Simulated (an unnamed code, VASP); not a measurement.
# InAs: VASP beside the unnamed code, part 3 of 3

One calculation is typed for both programs; each brings its own data sets. How far apart do they land? The cell is taken from a series of runs on this material, whose earlier steps may have relaxed, scaled, displaced or heated it; both programs get it as it stands.

VASP 6.6.1 and the unnamed code.

So far: The starting structure; VASP: zone-centre phonons, PBE, pair 1; the unnamed code: zone-centre phonons, PBE, pair 1; Comparison; VASP: zone-centre phonons, PBE, pair 2; the unnamed code: zone-centre phonons, PBE, pair 2.

## 8. The unnamed code: zone-centre phonons, PBE, pair 3

Level of this step: the unnamed code beside VASP: Kohn-Sham DFT, plane waves, PBE (unnamed code).

Second derivatives magnify differences that forces hide, and they need a tight electronic threshold.

The cell is taken from a series of runs on this material, whose earlier steps may have relaxed, scaled, displaced or heated it; both programs get it as it stands.

The input, input.yaml:

```yaml
crystal:
  lattice:
    - [4.4916781469, 0.0, 0.0]
    - [-2.2458390734, 3.7766091076, 0.0]
    - [0.0, 0.0, 25.0]
  atoms:
    - { symbol: In, position: [0.3315673723, 0.6631347445, 0.412426022] }
    - { symbol: As, position: [0.6684326277, 0.3368652555, 0.387573978] }
  periodic: [true, true, false]
kpoints:
  mp_grid: { grid: [9, 9, 1] }
hamiltonian:
  xc: pbe
  pseudopotentials: { kind: paw, paw: { folder: soft_1 } }
scf:
  occupations: { method: fixed }
output:
  eigenvalues: true
phonons:
  method: dfpt
```

Launch:

```sh
$ dft run input.yaml --threads 8 --pin off --max-ram 16384MiB --backend cpu --events-out ev --progress --plain --runs-dir out
```

Numbers of over 12 decimals in the logs are rounded to 6 here.

The program printed:

```text
[...]
Crystal: 2 atoms, lattice volume = 424.083 Å³
Basis set: ecut = 420 eV, 8341 PW (Γ), exchange–correlation on 64×64×360 points (8 copies of the dense FFT grid, shifted against one another)
Bands: 18, of which v1, the nominal top of the filled ones, is band 14 counted from 1 (13 counted from 0)
Symmetry: 2 space group operations
k-points: 25 of 81 (time reversal used)
[...]
k-point 2: bands = [... 10 lower, -14.9689, -8.2040, -6.0919, -5.8389, -3.0815, -1.7135 (-1.7134°), -0.2873, 0.2344]
  k-point 24: bands = [... 10 lower, -14.5167, -9.5166, -6.8430, -5.5468, -2.7887, -0.7412 (-0.7412°), -0.1341, 0.8312]
  ° read free of the cell's end (the report's vacuum.weakly_bound_levels)
[...]
ASR residual: 3.895e-5 → 0.000e0 eV/Å²; symmetrization residual: 1.601e-5 eV/Å²
  ASR residual per site (eV/Å²): 3.90e-5 3.03e-5
  Γ frequencies (cm⁻¹): 0.00 0.00 0.00 115.72 210.07 212.99
[...]
[key lines of the parts left out:]
SCF converged after 12 iterations
Free energy (F): -10453.723807 eV
Fermi energy:    -5.028606 eV
```

Wall time 13 s (8 threads of Intel Xeon Platinum 8581C at 2.30GHz (Emerald Rapids), shared host); peak memory 1.5 GiB.

## 9. VASP: zone-centre phonons, PBE, pair 3

The same cell, functional and mesh now go to VASP, with its own data sets.

The input, INCAR:

```
SYSTEM = InAs
PREC = Accurate
ENCUT = 500
EDIFF = 1E-08
NELM = 120
ISMEAR = 0
SIGMA = 0.01
LREAL = .FALSE.
ALGO = Normal
GGA = PE
NBANDS = 15
LORBIT = 11
LWAVE = .FALSE.
LCHARG = .FALSE.
ISIF = 2
IBRION = 8
LASPH = .TRUE.
GGA_COMPAT = .FALSE.
EFERMI = MIDGAP
NELMDL = -8
KPAR = 2
```

The input, POSCAR:

```
InAs
1.0
    4.4916781469      0.0000000000      0.0000000000
   -2.2458390734      3.7766091076      0.0000000000
    0.0000000000      0.0000000000     25.0000000000
In As
1 1
Direct
    0.3315673723      0.6631347445      0.4124260220
    0.6684326278      0.3368652555      0.3875739780
```

The input, KPOINTS:

```
Automatic mesh
0
Gamma
9 9 1
0 0 0
```

PAW data sets: In_d and As (PBE family, release 64).

Launch:

```sh
$ mpirun -np 2 vasp_std
```

The program printed:

```text
[... set-up lines as in an earlier step ...]
 entering main loop
       N       E                     dE             d eps       ncg     rms          rms(c)
DAV:   1     0.108756949548E+03    0.10876E+03   -0.61589E+03   846   0.779E+02
DAV:   2     0.339091371827E+01   -0.10537E+03   -0.10303E+03   904   0.207E+02
DAV:   3    -0.695558769910E+01   -0.10347E+02   -0.10288E+02   968   0.735E+01
DAV:   4    -0.732110349741E+01   -0.36552E+00   -0.36513E+00   956   0.184E+01
[...]
DAV:  27    -0.690271019644E+01   -0.69025E-07    0.20199E-10   739   0.120E-04    0.179E-05
DAV:  28    -0.690271024630E+01   -0.49864E-07    0.27612E-10   718   0.801E-05    0.212E-05
DAV:  29    -0.690271025622E+01   -0.99149E-08    0.10422E-09   781   0.474E-05
   1 F= -.69027103E+01 E0= -.69027103E+01  d E =0.000000E+00
 Linear response reoptimize wavefunctions to high precision
DAV:   1    -0.690271026360E+01   -0.73860E-08    0.10099E-09   662   0.429E-05
DAV:   2    -0.690271026354E+01    0.63665E-10    0.11349E-09   837   0.166E-05
[...]
RMM:  13    -0.448705703146E-01   -0.91336E-07   -0.26741E-08  1608   0.466E-05    0.459E-06
RMM:  14    -0.448705832075E-01   -0.12893E-07   -0.13584E-09  1636   0.227E-05    0.631E-06
RMM:  15    -0.448705872741E-01   -0.40667E-08   -0.13072E-09  1493   0.143E-05    0.649E-06
 first order change of Fermi-energy  -0.10715E-01
 force on displaced ion       2 direction 2 :  -0.000  -7.578   0.061
 Linear response progress:
  Degree of freedom:   6/  6
       N       E                     dE             d eps       ncg     rms          rms(c)
RMM:   1    -0.593943718163E-01   -0.59394E-01    0.68924E-02  1494   0.113E+00
RMM:   2    -0.586201175731E-01    0.77425E-03    0.41619E-04  1244   0.335E-01    0.590E-02
RMM:   3    -0.588664594121E-01   -0.24634E-03   -0.78379E-04  1424   0.145E-01    0.260E-02
RMM:   4    -0.588857519207E-01   -0.19293E-04   -0.61508E-05  1531   0.515E-02    0.133E-02
[...]
RMM:  19    -0.588642888914E-01   -0.30783E-07   -0.32200E-10  1575   0.555E-05    0.357E-05
RMM:  20    -0.588643035492E-01   -0.14658E-07   -0.81589E-09  1503   0.300E-05    0.723E-06
RMM:  21    -0.588642992721E-01    0.42771E-08    0.66387E-09  1585   0.242E-05    0.130E-05
 first order change of Fermi-energy  -0.11340E+01
 force on displaced ion       2 direction 3 :   0.000   0.068  -2.212
 Linear response finished
```

OUTCAR, selected parts (step 9):

```text
  Total       -1.1082850     -0.4240494     -0.0084091     -0.0000000     -0.0001451     -0.0000000
  in kB       -4.1870810     -1.6020511     -0.0317694     -0.0000000     -0.0005480     -0.0000000
  external PRESSURE =      -1.9403005 kB  Pullay stress =       0.0000000 kB

 POSITION                                       TOTAL-FORCE (eV/Angst)
 -----------------------------------------------------------------------------------
      0.00000      2.50440     10.31065        -0.000000     -0.000245      0.007657
      2.24584      1.27221      9.68935         0.000000      0.000245     -0.007657
 -----------------------------------------------------------------------------------
    total drift:                               -0.000003     -0.000147      0.000077

[... 1 part as in an earlier step ...]

[... 1 further part left out ...]
```

## 10. Comparison

What differs besides the data sets and the points named for the pairs above, as far as they apply: the data sets hold 28 valence electrons in the unnamed code (on its PAW soft_1 files) and 18 in VASP. Total energies have different zeros and are not compared.

The two programs side by side:

| quantity | unnamed code | VASP | difference |
| --- | --- | --- | --- |
| optical mode 1 (cm⁻¹) | 115.7 | 115.1 | +0.50 % |
| optical mode 2 (cm⁻¹) | 210.1 | 210.4 | -0.17 % |
| optical mode 3 (cm⁻¹) | 213.0 | 213.0 | -0.01 % |

Modes are paired by rising frequency, not by their patterns, so a pair may set unlike modes beside each other; they are those without the splitting of longitudinal modes. Where the cell holds vacuum, a pressure given here is an average over it and none of the material.

## 11. What came out

```yaml
r_m_s_difference_of_the_optical_zone_centre_modes_each_program_s_sorted_by_frequency_zone_centre_phonons_pbe_pair_1: 0.27 cm⁻¹
r_m_s_difference_of_the_optical_zone_centre_modes_each_program_s_sorted_by_frequency_zone_centre_phonons_pbe_pair_2: 0.25 cm⁻¹
r_m_s_difference_of_the_optical_zone_centre_modes_each_program_s_sorted_by_frequency_zone_centre_phonons_pbe_pair_3: 0.39 cm⁻¹
```

The r.m.s. difference of the optical zone-centre modes, each program's sorted by frequency is 0.27 cm⁻¹ (zone-centre phonons, PBE, pair 1). The data sets hold unlike numbers of valence electrons (28 in the unnamed code and 18 in VASP), so part of the differences may come from the potentials. 1 further pair of this series is not shown here. Such differences can come from data sets, numerical settings and the points named under the comparisons, not from the functional's error against experiment.

[Lines on the potential files, build, host, timing and source positions are cut from VASP's logs without a mark.]

[Logs are printed without paths, hosts, clocks, repeated set-up lines and the standing remarks that a program may print on its own settings, such as how far it seeks lower states.]

[Hosts, paths, dates, database ids (printed as entryN), source tags and the programs' standing remarks are cut or masked in the printed files.]

[VASP runs that did not converge can be left out without a line of their own.]
